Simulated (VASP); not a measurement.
The cell holds one PtS₂ (1T layered) monolayer, with vacuum along c. The ionisation potential counts from the cell's own valence band edge, surface states included.

Input:

```
CELL_PARAMETERS angstrom
      3.56430     0.00000     0.00000
     -1.78215     3.08678     0.00000
      0.00000     0.00000    18.73973
ATOMIC_POSITIONS crystal
  S  0.66667 0.33333 0.43288
  S  0.33333 0.66667 0.56712
  Pt 0.00000 0.00000 0.50000
```

The numbers are results of optB88-vdW, VASP's PBE PAW potentials (set 64) (plane waves; VASP), not measurements. Settings: 400 eV cut-off, 12×12×1 Γ-centred mesh, Gaussian smearing of 0.050 eV, potentials S Pt.

Q: Predict its energy to cut it from the bulk, per area, and its ionisation potential.

A: 
```yaml
energy_to_cut_it_from_the_bulk_per_area: 26.1 meV/Å²
ionisation_potential: 6.62 eV
```

The cell is a sheet with vacuum, built from PtS2 (1T layered).
